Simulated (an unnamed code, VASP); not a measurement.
# SiSe2 in two plane-wave programs

Aim: how closely do two programs agree when they are given the same cell, functional and k mesh? The cell is taken from a series of runs on this material, whose earlier steps may have relaxed, scaled, displaced or heated it; both programs get it as it stands.

Method: plane waves, with VASP 6.6.1 beside it; PBE, in the unnamed code.

**1. Set-up**

The cell holds 3 atoms: 1 Si and 2 Se. Its edges and angles: a = 3.436 Å, b = 3.359 Å, c = 30.460 Å, α = 90.0°, β = 90.0°, γ = 120.8°. Vacuum lies along c.

**2. VASP: zone-centre phonons, PBE**

Second derivatives magnify differences that forces hide, and they need a tight electronic threshold.

Lines of VASP's logs that name or quote its potential files are left out.

Contents of INCAR:

```
SYSTEM = SiSe2
PREC = Accurate
ENCUT = 500
EDIFF = 1E-08
NELM = 120
ISMEAR = 1
SIGMA = 0.2
LREAL = .FALSE.
ALGO = Normal
GGA = PE
NBANDS = 14
LORBIT = 11
LWAVE = .FALSE.
LCHARG = .FALSE.
ISIF = 2
IBRION = 8
LASPH = .TRUE.
GGA_COMPAT = .FALSE.
NELMDL = -8
KPAR = 2
```

Contents of POSCAR:

```
SiSe2
1.0
    3.4359137026      0.0000000000      0.0000000000
   -1.7179568513      2.8863208951      0.0000000000
    0.0000000000      0.0000000000     30.4600000000
Si Se
1 2
Direct
    0.3324779776      0.6649559552      0.3282994091
    0.6670943445      0.3341886890      0.3808879124
    0.6670943445      0.3341886890      0.2757109058
```

Contents of KPOINTS:

```
Automatic mesh
0
Gamma
15 15 1
0 0 0
```

Potentials, in the order of the species: Si and Se (PBE family, release 64).

Started as:

```sh
$ mpirun -np 2 vasp_std
```

Numbers of over 12 decimals in the logs are rounded to 6 here.

What it wrote:

```text
[banner, memory and clock lines left out]
running    2 mpi-ranks, on    1 nodes
 distrk:  each k-point on    1 cores,    2 groups
 distr:  one band on    1 cores,    1 groups

 POSCAR found type information on POSCAR SiSe
 POSCAR found :  2 types and       3 ions
 LDA part: xc-table for (Slater+PW92), standard interpolation
 POSCAR, INCAR and KPOINTS ok, starting setup
 FFT: planning ... GRIDC
 FFT: planning ... GRID_SOFT
 FFT: planning ... GRID
 WAVECAR not read
 entering main loop
       N       E                     dE             d eps       ncg     rms          rms(c)
DAV:   1     0.118826434393E+03    0.11883E+03   -0.45445E+03  1792   0.753E+02
DAV:   2     0.128220012226E+01   -0.11754E+03   -0.10836E+03  3090   0.134E+02
DAV:   3    -0.119671582944E+02   -0.13249E+02   -0.12972E+02  2394   0.586E+01
DAV:   4    -0.123289061655E+02   -0.36175E+00   -0.36019E+00  2462   0.114E+01
DAV:   5    -0.123345291961E+02   -0.56230E-02   -0.56215E-02  2360   0.146E+00
DAV:   6    -0.123347108325E+02   -0.18164E-03   -0.18162E-03  2460   0.276E-01
DAV:   7    -0.123347167399E+02   -0.59074E-05   -0.59073E-05  2474   0.457E-02
DAV:   8    -0.123347170129E+02   -0.27294E-06   -0.27291E-06  2628   0.898E-03    0.576E+00
DAV:   9    -0.122083026567E+02    0.12641E+00   -0.12578E-01  2176   0.193E+00    0.334E+00
DAV:  10    -0.121769478440E+02    0.31355E-01   -0.12383E-01  2410   0.201E+00    0.385E-01
DAV:  11    -0.121764737775E+02    0.47407E-03   -0.12166E-02  2266   0.665E-01    0.265E-01
DAV:  12    -0.121763006567E+02    0.17312E-03   -0.70499E-04  2606   0.171E-01    0.113E-01
DAV:  13    -0.121762793278E+02    0.21329E-04   -0.18840E-04  2620   0.823E-02    0.428E-02
DAV:  14    -0.121762933826E+02   -0.14055E-04   -0.67343E-05  2434   0.457E-02    0.191E-02
[...]
DAV:  21    -0.121765246278E+02   -0.21093E-05   -0.31278E-08  2396   0.564E-04    0.423E-04
DAV:  22    -0.121765268119E+02   -0.21842E-05   -0.43176E-08  2224   0.655E-04    0.213E-04
DAV:  23    -0.121765273257E+02   -0.51376E-06   -0.14690E-09  1892   0.194E-04    0.190E-04
DAV:  24    -0.121765282328E+02   -0.90716E-06   -0.13500E-08  2034   0.308E-04    0.670E-05
DAV:  25    -0.121765283496E+02   -0.11673E-06    0.37386E-10  1766   0.969E-05    0.503E-05
DAV:  26    -0.121765284922E+02   -0.14261E-06   -0.27457E-12  1568   0.867E-05    0.210E-05
DAV:  27    -0.121765285095E+02   -0.17320E-07    0.73987E-10  1718   0.392E-05    0.114E-05
DAV:  28    -0.121765285192E+02   -0.97109E-08    0.82160E-10  1478   0.249E-05
   1 F= -.12176529E+02 E0= -.12175267E+02  d E =-.378444E-02
 Linear response reoptimize wavefunctions to high precision
DAV:   1    -0.121765285222E+02   -0.29823E-08    0.85062E-10  1622   0.137E-05
DAV:   2    -0.121765285222E+02   -0.14552E-10    0.86612E-10  1790   0.533E-06
 Linear response DOF=           6
 Linear response progress:
  Degree of freedom:   1/  6
       N       E                     dE             d eps       ncg     rms          rms(c)
RMM:   1    -0.158981111073E-01   -0.15898E-01    0.46316E-03  7431   0.799E-01
RMM:   2    -0.142764775784E-01    0.16216E-02   -0.96981E-04  5159   0.189E-01    0.694E-02
RMM:   3    -0.142659340929E-01    0.10543E-04   -0.39227E-05  5095   0.375E-02    0.408E-02
RMM:   4    -0.142732820364E-01   -0.73479E-05   -0.24456E-05  5109   0.305E-02    0.451E-03
RMM:   5    -0.142510702665E-01    0.22212E-04   -0.81364E-07  5494   0.604E-03    0.158E-03
RMM:   6    -0.142425030406E-01    0.85672E-05    0.31824E-08  5620   0.190E-03    0.583E-04
RMM:   7    -0.142431756326E-01   -0.67259E-06   -0.47406E-08  5492   0.717E-04    0.689E-05
RMM:   8    -0.142429953381E-01    0.18029E-06    0.21352E-09  5741   0.123E-04    0.291E-05
RMM:   9    -0.142431103026E-01   -0.11496E-06   -0.56121E-09  5656   0.618E-05    0.597E-06
RMM:  10    -0.142430895997E-01    0.20703E-07   -0.41425E-09  5965   0.129E-05    0.347E-06
RMM:  11    -0.142430882081E-01    0.13916E-08   -0.10523E-08  5574   0.114E-05    0.543E-07
 first order change of Fermi-energy   0.14892E-03
 force on displaced ion       1 direction 1 :  -3.711   0.001   0.000
 Linear response progress:
  Degree of freedom:   2/  6
       N       E                     dE             d eps       ncg     rms          rms(c)
RMM:   1    -0.155693189817E-01   -0.15569E-01    0.44258E-03  4197   0.791E-01
RMM:   2    -0.140412506305E-01    0.15281E-02   -0.96551E-04  2902   0.187E-01    0.696E-02
RMM:   3    -0.140250757497E-01    0.16175E-04   -0.38687E-05  2897   0.375E-02    0.408E-02
RMM:   4    -0.140286186514E-01   -0.35429E-05   -0.22780E-05  2979   0.308E-02    0.456E-03
RMM:   5    -0.140090062516E-01    0.19612E-04   -0.95770E-07  3118   0.597E-03    0.166E-03
RMM:   6    -0.139999623239E-01    0.90439E-05   -0.14687E-07  3183   0.208E-03    0.577E-04
RMM:   7    -0.140004960549E-01   -0.53373E-06   -0.19245E-08  3142   0.713E-04    0.846E-05
RMM:   8    -0.140004030186E-01    0.93036E-07   -0.82553E-10  3277   0.133E-04    0.333E-05
RMM:   9    -0.140005225805E-01   -0.11956E-06    0.36332E-10  3222   0.751E-05    0.107E-05
RMM:  10    -0.140004934798E-01    0.29101E-07    0.19603E-09  3299   0.240E-05    0.736E-06
RMM:  11    -0.140004869991E-01    0.64806E-08   -0.11876E-09  3241   0.401E-05    0.432E-06
 first order change of Fermi-energy   0.63400E-01
 force on displaced ion       1 direction 2 :  -0.000  -4.233   0.000
 Linear response progress:
  Degree of freedom:   3/  6
       N       E                     dE             d eps       ncg     rms          rms(c)
RMM:   1    -0.353206607813E-01   -0.35321E-01    0.80001E-02  4670   0.108E+00
RMM:   2    -0.338060315540E-01    0.15146E-02   -0.21814E-03  2977   0.316E-01    0.126E-01
RMM:   3    -0.335586958112E-01    0.24734E-03   -0.30181E-04  3269   0.714E-02    0.805E-02
RMM:   4    -0.334223739325E-01    0.13632E-03   -0.11872E-04  3044   0.485E-02    0.407E-02
RMM:   5    -0.333752128935E-01    0.47161E-04   -0.40020E-05  3210   0.292E-02    0.846E-03
RMM:   6    -0.333893335521E-01   -0.14121E-04   -0.24212E-06  3211   0.648E-03    0.366E-03
RMM:   7    -0.334024950075E-01   -0.13161E-04    0.10198E-06  3234   0.372E-03    0.468E-04
RMM:   8    -0.334017655421E-01    0.72947E-06    0.13871E-07  3290   0.840E-04    0.360E-04
RMM:   9    -0.334014228139E-01    0.34273E-06   -0.30081E-08  3347   0.740E-04    0.934E-05
RMM:  10    -0.334015436830E-01   -0.12087E-06   -0.48927E-08  3287   0.256E-04    0.638E-05
RMM:  11    -0.334016314396E-01   -0.87757E-07    0.23686E-08  3322   0.312E-04    0.322E-05
RMM:  12    -0.334015161181E-01    0.11532E-06    0.92962E-08  3431   0.113E-04    0.161E-05
RMM:  13    -0.334015236837E-01   -0.75656E-08    0.18246E-08  3424   0.694E-05    0.133E-05
 first order change of Fermi-energy  -0.21284E-05
 force on displaced ion       1 direction 3 :  -0.000   0.000 -10.575
 Linear response progress:
  Degree of freedom:   4/  6
       N       E                     dE             d eps       ncg     rms          rms(c)
RMM:   1    -0.729931634098E-01   -0.72993E-01    0.48720E-02  7446   0.157E+00
RMM:   2    -0.730008996554E-01   -0.77362E-05   -0.25293E-03  5036   0.296E-01    0.946E-02
RMM:   3    -0.732629849790E-01   -0.26209E-03   -0.12006E-04  5223   0.611E-02    0.530E-02
RMM:   4    -0.736855490036E-01   -0.42256E-03   -0.60198E-05  5288   0.429E-02    0.677E-03
RMM:   5    -0.736667020404E-01    0.18847E-04   -0.27111E-06  5640   0.916E-03    0.242E-03
RMM:   6    -0.736654048624E-01    0.12972E-05   -0.95065E-08  5769   0.191E-03    0.107E-03
RMM:   7    -0.736729682309E-01   -0.75634E-05   -0.24636E-08  5369   0.851E-04    0.232E-04
RMM:   8    -0.736743586900E-01   -0.13905E-05   -0.10652E-08  5799   0.269E-04    0.677E-05
RMM:   9    -0.736745253853E-01   -0.16670E-06    0.23570E-08  5827   0.806E-05    0.294E-05
RMM:  10    -0.736744371100E-01    0.88275E-07    0.30688E-09  5655   0.619E-05    0.948E-06
RMM:  11    -0.736745259872E-01   -0.88877E-07   -0.78383E-09  6021   0.175E-05    0.373E-06
RMM:  12    -0.736745516641E-01   -0.25677E-07    0.67863E-09  5394   0.134E-05    0.412E-07
RMM:  13    -0.736745520505E-01   -0.38644E-09    0.15542E-09  4853   0.793E-06    0.230E-07
 first order change of Fermi-energy   0.19826E-04
 force on displaced ion       2 direction 1 :   0.419   0.001  -0.002
 Linear response progress:
  Degree of freedom:   5/  6
       N       E                     dE             d eps       ncg     rms          rms(c)
RMM:   1    -0.723883591175E-01   -0.72388E-01    0.44096E-02  4185   0.156E+00
RMM:   2    -0.721478527323E-01    0.24051E-03   -0.24518E-03  2861   0.296E-01    0.929E-02
RMM:   3    -0.724117779176E-01   -0.26393E-03   -0.11267E-04  2972   0.598E-02    0.523E-02
RMM:   4    -0.728325100488E-01   -0.42073E-03   -0.58967E-05  3053   0.419E-02    0.714E-03
RMM:   5    -0.728259969337E-01    0.65131E-05   -0.26990E-06  3219   0.815E-03    0.430E-03
RMM:   6    -0.728129113146E-01    0.13086E-04   -0.35154E-07  3108   0.386E-03    0.134E-03
RMM:   7    -0.728190511276E-01   -0.61398E-05   -0.91535E-09  3299   0.107E-03    0.357E-04
RMM:   8    -0.728227581754E-01   -0.37070E-05   -0.73154E-09  3036   0.434E-04    0.833E-05
RMM:   9    -0.728230454508E-01   -0.28728E-06   -0.10286E-08  3317   0.160E-04    0.324E-05
RMM:  10    -0.728229865981E-01    0.58853E-07    0.15112E-09  3320   0.642E-05    0.819E-06
RMM:  11    -0.728230884986E-01   -0.10190E-06    0.84137E-09  3371   0.309E-05    0.551E-06
RMM:  12    -0.728231026026E-01   -0.14104E-07    0.10795E-08  3334   0.357E-05    0.322E-06
RMM:  13    -0.728231043359E-01   -0.17334E-08   -0.10085E-08  3435   0.260E-05    0.187E-06
 first order change of Fermi-energy  -0.32195E-01
 force on displaced ion       2 direction 2 :  -0.000   0.174  -0.133
 Linear response progress:
  Degree of freedom:   6/  6
       N       E                     dE             d eps       ncg     rms          rms(c)
RMM:   1    -0.127626961200E+00   -0.12763E+00    0.61253E-02  3997   0.160E+00
RMM:   2    -0.125272658477E+00    0.23543E-02   -0.32414E-03  2916   0.339E-01    0.114E-01
RMM:   3    -0.125185658941E+00    0.87000E-04   -0.21182E-04  3177   0.770E-02    0.638E-02
RMM:   4    -0.125174951859E+00    0.10707E-04   -0.78605E-05  3116   0.398E-02    0.360E-02
RMM:   5    -0.125210114381E+00   -0.35163E-04   -0.19384E-05  3174   0.230E-02    0.783E-03
RMM:   6    -0.125220999658E+00   -0.10885E-04   -0.70595E-07  3228   0.467E-03    0.238E-03
RMM:   7    -0.125222024088E+00   -0.10244E-05   -0.21947E-07  3252   0.218E-03    0.651E-04
RMM:   8    -0.125224350554E+00   -0.23265E-05   -0.51692E-08  3269   0.920E-04    0.314E-04
RMM:   9    -0.125227107975E+00   -0.27574E-05   -0.52903E-08  3367   0.754E-04    0.169E-04
RMM:  10    -0.125229405100E+00   -0.22971E-05   -0.86572E-08  3302   0.767E-04    0.877E-05
RMM:  11    -0.125230231061E+00   -0.82596E-06    0.11060E-08  3454   0.383E-04    0.546E-05
RMM:  12    -0.125230587447E+00   -0.35639E-06   -0.12286E-08  3502   0.239E-04    0.271E-05
RMM:  13    -0.125230550512E+00    0.36935E-07   -0.87604E-08  3520   0.185E-04    0.115E-05
RMM:  14    -0.125230599448E+00   -0.48936E-07   -0.72066E-08  3526   0.919E-05    0.857E-06
RMM:  15    -0.125230659902E+00   -0.60454E-07    0.30527E-08  3548   0.917E-05    0.349E-06
RMM:  16    -0.125230665916E+00   -0.60141E-08    0.19991E-08  3333   0.433E-05    0.279E-06
 first order change of Fermi-energy  -0.27319E+00
 force on displaced ion       2 direction 3 :   0.000  -0.139  -8.740
 Linear response finished
```

OUTCAR, selected parts (step 2):

```text
ion  position               nearest neighbor table
   1  0.332  0.665  0.328-   2 2.51   3 2.51   2 2.54   3 2.54   2 2.54   3 2.54
   2  0.667  0.334  0.381-   1 2.51   1 2.54   1 2.54
   3  0.667  0.334  0.276-   1 2.51   1 2.54   1 2.54

  LATTYP: Found a base centered orthorhombic cell.
 ALAT       =     3.4359137026
 B/A-ratio  =     1.6800892833
 C/A-ratio  =     8.8651819098

 Subroutine GETGRP returns: Found  4 space group operations
 (whereof  2 operations were pure point group operations)

The static configuration has the point symmetry C_1h.
 The point group associated with its full space group is C_2v.

 Found     64 irreducible k-points:

   k-points           NKPTS =     64   k-points in BZ     NKDIM =     64   number of bands    NBANDS=     14

   dimension x,y,z NGX =    28 NGY =   24 NGZ =  224
   dimension x,y,z NGXF=    56 NGYF=   48 NGZF=  448

   ENCUT  =  500.0 eV  36.75 Ry    6.06 a.u.   6.26  6.12 55.54*2*pi/ulx,y,z

   NELECT =      16.0000    total number of electrons

 k-points in reciprocal lattice and weights: Automatic mesh
   0.00000000  0.00000000  0.00000000       0.004
   0.06666667 -0.00000000  0.00000000       0.018
   0.13333333 -0.00000000  0.00000000       0.018
   0.20000000  0.00000000  0.00000000       0.018
   0.26666667 -0.00000000  0.00000000       0.018
   0.33333333 -0.00000000  0.00000000       0.018
   0.40000000 -0.00000000  0.00000000       0.018
   0.46666667 -0.00000000  0.00000000       0.018
   0.00000000  0.06666667  0.00000000       0.009
[...]
0.00000000  0.46666667  0.00000000       0.009
   0.06666667  0.46666667  0.00000000       0.009

 average (electrostatic) potential at core
       1 -93.6593       2 -61.4254       3 -61.4254

  Total        0.4333703      1.7281256      0.0644749      0.0000000      0.0000000      0.0000000
  in kB        2.2985445      9.1657736      0.3419671      0.0000000      0.0000000      0.0000000
  external PRESSURE =       3.9354284 kB  Pullay stress =       0.0000000 kB

  energy-cutoff  :      500.00
  volume of cell :      302.08
      direct lattice vectors                 reciprocal lattice vectors
     3.435913703  0.000000000  0.000000000     0.291043398  0.173230912  0.000000000
    -1.717956851  2.886320895  0.000000000     0.000000000  0.346461823  0.000000000
     0.000000000  0.000000000 30.460000000     0.000000000  0.000000000  0.032829941

 POSITION                                       TOTAL-FORCE (eV/Angst)
 -----------------------------------------------------------------------------------
      0.00000      1.91928     10.00000         0.000000     -0.001240      0.000000
      1.71796      0.96458     11.60185         0.000000      0.000620      0.021724
      1.71796      0.96458      8.39815         0.000000      0.000620     -0.021724
 -----------------------------------------------------------------------------------
    total drift:                               -0.000000      0.000030      0.000001

 Eigenvectors and eigenvalues of the dynamical matrix
 ----------------------------------------------------

   1 f  =   10.411138 THz    65.415107 2PiTHz  347.278171 cm-1    43.056986 meV
             X         Y         Z           dx          dy          dz
      0.000000  1.919276 10.000000     0.000000    0.000000    0.921411
      1.717957  0.964576 11.601846    -0.000000   -0.003822   -0.274747
      1.717957  0.964576  8.398154    -0.000000    0.003822   -0.274747

   2 f  =    6.618019 THz    41.582243 2PiTHz  220.753368 cm-1    27.369917 meV
             X         Y         Z           dx          dy          dz
      0.000000  1.919276 10.000000     0.000000    0.891849   -0.000000
      1.717957  0.964576 11.601846    -0.000000   -0.265962   -0.177672
      1.717957  0.964576  8.398154    -0.000000   -0.265962    0.177672

   3 f  =    6.168320 THz    38.756698 2PiTHz  205.753009 cm-1    25.510110 meV
             X         Y         Z           dx          dy          dz
      0.000000  1.919276 10.000000    -0.921307    0.000000    0.000000
      1.717957  0.964576 11.601846     0.274948   -0.000000    0.000000
      1.717957  0.964576  8.398154     0.274948   -0.000000   -0.000000

   4 f  =    6.109811 THz    38.389073 2PiTHz  203.801348 cm-1    25.268135 meV
             X         Y         Z           dx          dy          dz
      0.000000  1.919276 10.000000     0.000000    0.231393    0.000000
      1.717957  0.964576 11.601846    -0.000000   -0.069254    0.684421
      1.717957  0.964576  8.398154    -0.000000   -0.069254   -0.684421

   5 f  =    0.000588 THz     0.003695 2PiTHz    0.019618 cm-1     0.002432 meV
             X         Y         Z           dx          dy          dz
      0.000000  1.919276 10.000000    -0.000000    0.000000   -0.388556
      1.717957  0.964576 11.601846    -0.000000    0.000159   -0.651546
      1.717957  0.964576  8.398154    -0.000000   -0.000159   -0.651546

   6 f/i=    0.001745 THz     0.010965 2PiTHz    0.058211 cm-1     0.007217 meV
             X         Y         Z           dx          dy          dz
      0.000000  1.919276 10.000000     0.388836    0.000000   -0.000000
      1.717957  0.964576 11.601846     0.651463    0.000000   -0.000000
      1.717957  0.964576  8.398154     0.651463    0.000000   -0.000000

   7 f/i=    0.002017 THz     0.012671 2PiTHz    0.067269 cm-1     0.008340 meV
             X         Y         Z           dx          dy          dz
      0.000000  1.919276 10.000000    -0.000000    0.388668    0.000000
      1.717957  0.964576 11.601846    -0.000000    0.651512    0.000222
      1.717957  0.964576  8.398154    -0.000000    0.651512   -0.000222

   8 f/i=    2.762573 THz    17.357760 2PiTHz   92.149528 cm-1    11.425080 meV
             X         Y         Z           dx          dy          dz
      0.000000  1.919276 10.000000     0.000000    0.000000   -0.005068
      1.717957  0.964576 11.601846     0.000000   -0.707096    0.001338
      1.717957  0.964576  8.398154    -0.000000    0.707096    0.001338

   9 f/i=    2.888749 THz    18.150545 2PiTHz   96.358291 cm-1    11.946900 meV
             X         Y         Z           dx          dy          dz
      0.000000  1.919276 10.000000     0.000000    0.000000    0.000000
      1.717957  0.964576 11.601846     0.707107    0.000000    0.000000
      1.717957  0.964576  8.398154    -0.707107   -0.000000    0.000000

 ELASTIC MODULI CONTR FROM IONIC RELAXATION (kBar)
 Direction    XX          YY          ZZ          XY          YZ          ZX
 --------------------------------------------------------------------------------
 XX         -19.1083    -18.5306    -78.9685     -0.0000     -0.0000     -0.0000
 YY         -18.5306    -21.6873    -80.6888     -0.0000      0.0000     -0.0000
 ZZ         -78.9685    -80.6888   -330.8906     -0.0000     -0.0000     -0.0000
 XY          -0.0000     -0.0000     -0.0000     -0.7599     -0.0000      0.0000
 YZ          -0.0000      0.0000     -0.0000     -0.0000     -0.0203     -0.0000
 ZX          -0.0000     -0.0000     -0.0000      0.0000     -0.0000      0.0000
 --------------------------------------------------------------------------------
```

(Continued in part 2 of 2.)

[Lines on the potential files, build, host, timing and source positions are cut from VASP's logs without a mark.]

[Logs are printed without paths, hosts, clocks, repeated set-up lines and the standing remarks that a program may print on its own settings, such as how far it seeks lower states.]

[Hosts, paths, dates, database ids (printed as entryN), source tags and the programs' standing remarks are cut or masked in the printed files.]

[VASP runs that did not converge can be left out without a line of their own.]
